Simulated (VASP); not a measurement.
# LiV2 (LiV2 in the C11b ordering) (I4/mmm) in VASP: a series of runs

LiV2 (LiV2 in the C11b ordering) is run at these levels: LDA; tasks: single point, relaxation of cell and atoms.

Program: VASP 6.6.1. These are calculated values, not measurements. Logs are shortened: lines on timing, memory, paths and dates and some standing lists are left out, and cuts for length are marked.

## 1. The cell of the first run

Symmetry: I4/mmm, No. 139, tetragonal system. The conventional cell has a = 2.999 Å, b = 2.999 Å, c = 8.825 Å, α = 90.00°, β = 90.00°, γ = 90.00°. Within 3.5 Å of Li (site symmetry 4/mmm) lie 10 V at 2.69 to 2.76 Å and 4 Li at 3.00 Å. V (site symmetry 4mm) has 8 V at 2.39 to 3.00 Å and 5 Li at 2.69 to 2.76 Å within 3.2 Å.

## 2. Single point, LDA

Input file INCAR:

```
SYSTEM = LiV2
PREC     = Accurate       ! precision mode
ENCUT    = 520            ! plane-wave cutoff, eV
EDIFF    = 1E-7           ! SCF threshold, eV
ISMEAR   = 0              ! smearing method
SIGMA    = 0.1            ! smearing width, eV
LREAL    = .False.        ! projectors in reciprocal space
LASPH    = .True.         ! aspherical terms in the spheres
NELM     = 60             ! most SCF steps
ALGO     = Normal         ! electronic algorithm
ISIF     = 2              ! what is computed and relaxed
LWAVE    = .False.        ! write WAVECAR
LCHARG   = .False.        ! write CHGCAR
NBANDS   = 22             ! bands
```

Input file KPOINTS:

```
regular mesh
0
Gamma
  6 6 6
  0 0 0
```

Input file POSCAR:

```
LiV2
1.0
    2.9988630410      0.0000000000      0.0000000000
    0.0000000000      2.9988630410      0.0000000000
    1.4994315205      1.4994315205      4.4124388404
Li V
1 2
Direct
    0.0000000000      0.0000000000      0.0000000000
    0.6871637572      0.6871637572      0.6256724856
    0.3128362428      0.3128362428      0.3743275144
```

Potentials or basis: VASP PAW LDA potentials, release 64 (Li_sv, V_sv).

On the command line:

```bash
$ cat potpaw_LDA.64/Li_sv/POTCAR potpaw_LDA.64/V_sv/POTCAR > POTCAR
$ mpirun -np 1 vasp_std > vasp.out
```

OUTCAR:

```text
SYSTEM = LiV2
   PREC = Accurate
   ENCUT = 520
   EDIFF = 1E-7
   ISMEAR = 0
   LREAL = .False.
   LASPH = .True.
   NELM = 60
   ISIF = 2

 ion  position               nearest neighbor table
   1  0.000  0.000  0.000-   2 2.69   3 2.69   2 2.69   3 2.69   3 2.69   2 2.69   3 2.69   2 2.69
                             3 2.76   2 2.76
   2  0.687  0.687  0.626-   3 2.39   3 2.39   3 2.39   3 2.39   1 2.69   1 2.69   1 2.69   1 2.69
                             1 2.76
   3  0.313  0.313  0.374-   2 2.39   2 2.39   2 2.39   2 2.39   1 2.69   1 2.69   1 2.69   1 2.69
                             1 2.76

  LATTYP: Found a body centered tetragonal cell.
 ALAT       =     2.9988630410
 C/A-ratio  =     2.9427411523

  Lattice vectors:

 A1 = (   1.4994315205,  -1.4994315205,  -4.4124388404)
 A2 = (  -1.4994315205,   1.4994315205,  -4.4124388404)
 A3 = (   1.4994315205,   1.4994315205,   4.4124388404)

Analysis of symmetry for initial positions (statically):
=====================================================================
 Subroutine PRICEL returns:
 Original cell was already a primitive cell.

 Routine SETGRP: Setting up the symmetry group for a
 body centered tetragonal supercell.

 Subroutine GETGRP returns: Found 16 space group operations
 (whereof 16 operations were pure point group operations)
 out of a pool of 16 trial point group operations.

The static configuration has the point symmetry D_4h.

Analysis of symmetry for dynamics (positions and initial velocities):
=====================================================================
 Subroutine PRICEL returns:
 Original cell was already a primitive cell.

 Routine SETGRP: Setting up the symmetry group for a
 body centered tetragonal supercell.

 Subroutine GETGRP returns: Found 16 space group operations
 (whereof 16 operations were pure point group operations)
 out of a pool of 16 trial point group operations.

The dynamic configuration has the point symmetry D_4h.

 Subroutine INISYM returns: Found 16 space group operations
 (whereof 16 operations are pure point group operations),
 and found     1 'primitive' translations

----------------------------------------------------------------------------------------

                                     Primitive cell

  volume of cell :      39.6819

  direct lattice vectors                    reciprocal lattice vectors
     2.998863041  0.000000000  0.000000000     0.333459710  0.000000000 -0.113316018
     0.000000000  2.998863041  0.000000000     0.000000000  0.333459710 -0.113316018
     1.499431520  1.499431520  4.412438840     0.000000000  0.000000000  0.226632036

  length of vectors
     2.998863041  2.998863041  4.895529214     0.352187306  0.352187306  0.226632036

  position of ions in fractional coordinates (direct lattice)
     0.000000000  0.000000000  0.000000000
     0.687163757  0.687163757  0.625672486
     0.312836243  0.312836243  0.374327514

  ion indices of the primitive-cell ions
   primitive index   ion index
                 1           1
                 2           2
                 3           3

----------------------------------------------------------------------------------------

 KPOINTS: regular mesh

Automatic generation of k-mesh.
 Grid dimensions read from file:
 generate k-points for:    6    6    6

 Generating k-lattice:

  Cartesian coordinates                     Fractional coordinates (reciprocal lattice)
     0.055576618  0.000000000 -0.018886003     0.166666667  0.000000000 -0.000000000
     0.000000000  0.055576618 -0.018886003     0.000000000  0.166666667 -0.000000000
     0.000000000  0.000000000  0.037772006     0.000000000  0.000000000  0.166666667

  Length of vectors
     0.058697884  0.058697884  0.037772006

  Shift w.r.t. Gamma in fractional coordinates (k-lattice)
     0.000000000  0.000000000  0.000000000

 Subroutine IBZKPT returns following result:
 ===========================================

 Found     30 irreducible k-points:

 Following reciprocal coordinates:
            Coordinates               Weight
  0.000000  0.000000  0.000000      1.000000
  0.166667  0.000000 -0.000000      8.000000
  0.333333  0.000000  0.000000      8.000000
  0.500000  0.000000 -0.000000      4.000000
  0.166667  0.166667 -0.000000      8.000000
  0.333333  0.166667 -0.000000     16.000000
[... 16 lines left out ...]
 -0.333333 -0.333333  0.166667      4.000000
 -0.166667 -0.333333  0.166667     16.000000
 [... further k-points ...]
   k-points           NKPTS =     30   k-points in BZ     NKDIM =     30   number of bands    NBANDS=     22
   number of dos      NEDOS =    301   number of ions     NIONS =      3
   total plane-waves  NPLWV =  20736
   dimension x,y,z NGX =    24 NGY =   24 NGZ =   36
   dimension x,y,z NGXF=    48 NGYF=   48 NGZF=   72
   ions per type =               1   2
   NGX,Y,Z   is equivalent  to a cutoff of  13.30, 13.30, 12.23 a.u.
   NGXF,Y,Z  is equivalent  to a cutoff of  26.61, 26.61, 24.45 a.u.
 SYSTEM =  LiV2
   PREC   = accura    normal or accurate (medium, high low for compatibility)
   ISTART =      0    job   : 0-new  1-cont  2-samecut
   ICHARG =      2    charge: 1-file 2-atom 10-const
   ISPIN  =      1    spin polarized calculation?
   LNONCOLLINEAR =      F non collinear calculations
   LSORBIT =      F    spin-orbit coupling
   LASPH  =      T    aspherical Exc in radial PAW
   ENCUT  =  520.0 eV  38.22 Ry    6.18 a.u.   5.58  5.58  9.10*2*pi/ulx,y,z
   NELM   =     60;   NELMIN=  2; NELMDL= -5     # of ELM steps
   EDIFF  = 0.1E-06   stopping-criterion for ELM
   LREAL  =      F    real-space projection
   EDIFFG = 0.1E-05   stopping-criterion for IOM
   NSW    =      0    number of steps for IOM
   IBRION =     -1    ionic relax: 0-MD 1-quasi-New 2-CG
   NFREE  =      0    steps in history (QN), initial steepest desc. (CG)
   ISIF   =      2    stress and relaxation
   ISYM   =      2    0-nonsym 1-usesym 2-fastsym
   POTIM  = 0.5000    time-step for ionic-motion
   TEBEG  =    0.0;   TEEND  =   0.0 temperature during run
   PSTRESS=    0.0 pullay stress
   NELECT =      29.0000    total number of electrons
   NUPDOWN=      -1.0000    fix difference up-down
   EMIN   =  10.00;   EMAX   =-10.00  energy-range for DOS
   EFERMI =   0.00;   METHOD = LEGACY
   ISMEAR =     0;   SIGMA  =   0.10  broadening in eV -4-tet -1-fermi 0-gaus
   EFERMI_NEDOS =   21; number of points for ismear=-14 and -15
   IALGO  =     38    algorithm
   IMIX   =      4    mixing-type and parameters
     AMIX     =   0.40;   BMIX     =  1.00
     AMIX_MAG =   1.60;   BMIX_MAG =  1.00
  volume/ion in A,a.u.               =      13.23        89.26
  Fermi-wavevector in a.u.,A,eV,Ry     =   1.474609  2.786607 29.585479  2.174471
  Thomas-Fermi vector in A             =   2.589359
   LORBIT       =      0    0 simple, 1 ext, 2 COOP (PROOUT), +10 PAW based schemes
   GGA     = CA    functional components
   LHFCALC =     F    Hartree Fock is set to
   AEXX    =    0.0000 exact exchange contribution
   IVDW    =     0    specifies the selected vdW correction
   LEPSILON=     F    determine dielectric tensor
   LRPA    =     F    only Hartree local field effects (RPA)
 non-spin polarized calculation
 Gauss-broadening in eV      SIGMA  =   0.10
  energy-cutoff  :      520.00
  volume of cell :       39.68
 maximum number of plane-waves:      1085
 NGX is ok and might be reduce to    24
   NGX = 11   NGY = 11   NGZ = 19

 number of electron      28.9999998 magnetization

 Free energy of the ion-electron system (eV)
  ---------------------------------------------------
  ext. energy  EPLUGINS =         0.00000000
  ---------------------------------------------------
  free energy    TOTEN  =       -20.44775758 eV

  energy without entropy =      -20.43284127  energy(sigma->0) =      -20.44029942

 E-fermi :   7.0270     XC(G=0): -11.6963

 val. band max:        7.0193733933   @ k =   0.3333   0.0000   0.0000
 cond. band min:       7.0466849687   @ k =   0.3333   0.0000   0.1667
 fundamental gap:      0.0273115754
 Fermi energy:         7.0269519904

 k-point     1 :       0.0000    0.0000    0.0000
  band No.  band energies     occupation
      1     -55.9474      2.00000
      2     -55.5230      2.00000
      3     -36.7542      2.00000
      4     -30.3090      2.00000
      5     -30.3090      2.00000
      6     -30.2714      2.00000
[... 14 lines left out ...]
     21      11.0012      0.00000
     22      13.2290      0.00000

 k-point     2 :       0.1667    0.0000   -0.0000
  band No.  band energies     occupation
      1     -55.9153      2.00000
      2     -55.5475      2.00000
      3     -36.7517      2.00000
      4     -30.3957      2.00000
      5     -30.3053      2.00000
      6     -30.2550      2.00000
[... 14 lines left out ...]
     21      10.9436      0.00000
     22      13.3311      0.00000

 k-point     3 :       0.3333    0.0000    0.0000
  band No.  band energies     occupation
      1     -55.8302      2.00000
      2     -55.6175      2.00000
      3     -36.7469      2.00000
      4     -30.4955      2.00000
      5     -30.3989      2.00000
      6     -30.1086      2.00000
[... 14 lines left out ...]
     21      10.6189      0.00000
     22      12.1141      0.00000

 k-point     4 :       0.5000    0.0000   -0.0000
  band No.  band energies     occupation
      1     -55.7212      2.00000
      2     -55.7190      2.00000
      3     -36.7445      2.00000
      4     -30.4995      2.00000
      5     -30.4843      2.00000
      6     -29.9128      2.00000
[... 14 lines left out ...]
     21      10.5103      0.00000
     22      10.5300      0.00000

 k-point     5 :       0.1667    0.1667   -0.0000
  band No.  band energies     occupation
      1     -55.8865      2.00000
      2     -55.5684      2.00000
      3     -36.7493      2.00000
      4     -30.3880      2.00000
      5     -30.3357      2.00000
      6     -30.3085      2.00000
[... 417 lines left out ...]
 k-point    22 :      -0.1667    0.5000    0.1667
  band No.  band energies     occupation
      1     -55.7166      2.00000
      2     -55.7144      2.00000
      3     -36.7417      2.00000
      4     -30.5124      2.00000
      5     -30.5016      2.00000
      6     -30.0221      2.00000
[... 14 lines left out ...]
     21      11.2668      0.00000
     22      11.5690      0.00000

 k-point    23 :      -0.3333   -0.3333    0.1667
  band No.  band energies     occupation
      1     -55.7627      2.00000
      2     -55.6589      2.00000
      3     -36.7390      2.00000
      4     -30.5445      2.00000
      5     -30.5008      2.00000
      6     -30.2058      2.00000
[... 14 lines left out ...]
     21      11.3639      0.00000
     22      11.5246      0.00000

 k-point    24 :      -0.1667   -0.3333    0.1667
  band No.  band energies     occupation
      1     -55.8102      2.00000
      2     -55.6288      2.00000
      3     -36.7447      2.00000
      4     -30.4956      2.00000
      5     -30.4143      2.00000
      6     -30.1985      2.00000
[... 14 lines left out ...]
     21      10.7881      0.00000
     22      11.9432      0.00000

 [... further k-points ...]
[... 5 lines left out ...]
  --------------------------------------------------------------------------------------
  -------------------------------------------------------------------------------------
  Total        0.1151482      0.1151482     -0.0384699      0.0000000      0.0000000      0.0000000
  in kB        4.6491726      4.6491726     -1.5532421      0.0000000      0.0000000      0.0000000
  external PRESSURE =       2.5817011 kB  Pullay stress =       0.0000000 kB

 VOLUME and BASIS-vectors are now :
 -----------------------------------------------------------------------------
  energy-cutoff  :      520.00
  volume of cell :       39.68
      direct lattice vectors                 reciprocal lattice vectors
     2.998863041  0.000000000  0.000000000     0.333459710  0.000000000 -0.113316018
     0.000000000  2.998863041  0.000000000     0.000000000  0.333459710 -0.113316018
     1.499431520  1.499431520  4.412438840     0.000000000  0.000000000  0.226632036

 POSITION                                       TOTAL-FORCE (eV/Angst)
 -----------------------------------------------------------------------------------
      0.00000      0.00000      0.00000         0.000000      0.000000      0.000000
      2.99886      2.99886      2.76074         0.000000      0.000000      0.073560
      1.49943      1.49943      1.65170        -0.000000     -0.000000     -0.073560
 -----------------------------------------------------------------------------------
    total drift:                               -0.000000     -0.000000     -0.000000

  FREE ENERGIE OF THE ION-ELECTRON SYSTEM (eV)
  ---------------------------------------------------
  free  energy   TOTEN  =       -20.4477575787 eV

  energy  without entropy=      -20.4328412666  energy(sigma->0) =      -20.44029942
```

It took 11 s on 1 thread of Intel Xeon Platinum 8488C (Sapphire Rapids), shared host; peak memory 0.14 GiB.

Results:

```yaml
Free_energy: -20.4478 eV
Largest_force: 0.074 eV/Å
```

Forces in eV/Å, atoms in the order of the input:
```
Li   0.000  0.000  0.000
V    0.000  0.000  0.074
V    0.000  0.000 -0.074
```

Levels at points of the mesh, in eV from the Fermi level:
```
           k point  band 11  band 12  band 13  band 14  band 15  band 16  band 17  band 18
(0.00, 0.00, 0.00)    -2.72    -2.28    -0.48     0.18     0.99     0.99     1.43     1.43
(0.50, 0.00, 0.00)    -2.43    -1.37    -1.20    -0.58    -0.58     0.89     2.18     2.76
(0.50, 0.50, 0.00)    -1.73    -1.10    -0.76    -0.34     0.72     1.07     1.21     2.16
(0.00, 0.00, 0.50)    -3.10    -2.82    -1.19     0.20     0.76     0.76     1.96     1.96
```

Caveat: the k points lie up to 0.37 Å⁻¹ apart; the cutoff is under 1.25 times the usual one of these potentials, so pressure, stress and relaxed cells hold a basis-set (Pulay) error.

(Continued in part 2 of 3.)
